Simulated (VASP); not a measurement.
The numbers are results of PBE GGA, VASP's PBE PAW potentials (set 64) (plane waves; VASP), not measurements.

A VASP calculation is set up with these files.

### POSCAR
```
BAs
1.0
  0.0000000000   2.4082175097   2.4082175097
  2.4082175097   0.0000000000   2.4082175097
  2.4082175097   2.4082175097   0.0000000000
B As
1 1
Cartesian
  0.0000000000   0.0000000000   0.0000000000
  1.2041087549   1.2041087549   1.2041087549
```

### KPOINTS
```
Automatic mesh
0
Gamma
9 9 9
0 0 0
```

**INCAR**
```
ALGO  =  Normal
EDIFF  =  1E-6
EDIFFG  =  -0.01
ENCUT  =  520
GGA  =  PE
IBRION  =  2
ISIF  =  3
ISMEAR  =  0
LASPH  =  .True.
LCHARG  =  .False.
LMAXMIX  =  4
LREAL  =  .False.
LWAVE  =  .False.
NELM  =  100
NSW  =  60
PREC  =  Accurate
SIGMA  =  0.05
SYSTEM  =  BAs
```

POTCAR, in this order: B As (PBE.64 set). Program: vasp_std.

The run wrote:

### OSZICAR
```
       N       E                     dE             d eps       ncg     rms          rms(c)
DAV:   1     0.132402539048E+02    0.13240E+02   -0.39682E+03   560   0.884E+02
DAV:   2    -0.117138458582E+02   -0.24954E+02   -0.23743E+02   872   0.106E+02
DAV:   3    -0.120053552005E+02   -0.29151E+00   -0.29151E+00   616   0.161E+01
DAV:   4    -0.120057564059E+02   -0.40121E-03   -0.40121E-03   856   0.651E-01
DAV:   5    -0.120057565120E+02   -0.10613E-06   -0.10613E-06   600   0.701E-03    0.477E+00
DAV:   6    -0.114723501929E+02    0.53341E+00   -0.17534E+00   576   0.677E+00    0.236E+00
DAV:   7    -0.114191402173E+02    0.53210E-01   -0.18769E-01   792   0.263E+00    0.937E-01
DAV:   8    -0.114125642263E+02    0.65760E-02   -0.21279E-02   608   0.102E+00    0.113E-01
DAV:   9    -0.114128819725E+02   -0.31775E-03   -0.61512E-04   696   0.198E-01    0.637E-02
DAV:  10    -0.114130680898E+02   -0.18612E-03   -0.29811E-04   688   0.127E-01    0.160E-02
DAV:  11    -0.114130741908E+02   -0.61010E-05   -0.12361E-05   824   0.274E-02    0.132E-02
DAV:  12    -0.114130738602E+02    0.33059E-06   -0.24706E-06   576   0.111E-02
   1 F= -.11413074E+02 E0= -.11413074E+02  d E =-.114131E+02
```

File OUTCAR:
```
------------------------ aborting loop because EDIFF is reached ----------------------------------------
  FORCE on cell =-STRESS in cart. coord.  units (eV):
  Direction    XX          YY          ZZ          XY          YZ          ZX
  --------------------------------------------------------------------------------------
  Total        0.0000294      0.0000294      0.0000294      0.0000000      0.0000000     -0.0000000
  in kB        0.0016891      0.0016891      0.0016891      0.0000000      0.0000000     -0.0000000
  external PRESSURE =       0.0016891 kB  Pullay stress =       0.0000000 kB
  volume of cell :       27.93
      direct lattice vectors                 reciprocal lattice vectors
     0.000000000  2.408217510  2.408217510    -0.207622442  0.207622442  0.207622442
     2.408217510  0.000000000  2.408217510     0.207622442 -0.207622442  0.207622442
     2.408217510  2.408217510  0.000000000     0.207622442  0.207622442 -0.207622442
  FREE ENERGIE OF THE ION-ELECTRON SYSTEM (eV)
  ---------------------------------------------------
  free  energy   TOTEN  =       -11.4130738602 eV

  energy  without entropy=      -11.4130738602  energy(sigma->0) =      -11.41307386

 reached required accuracy - stopping structural energy minimisation
```
(Selected blocks of OUTCAR.)

The compound is BAs in the zinc blende structure. It was relaxed first. The start is the result of an earlier pass.
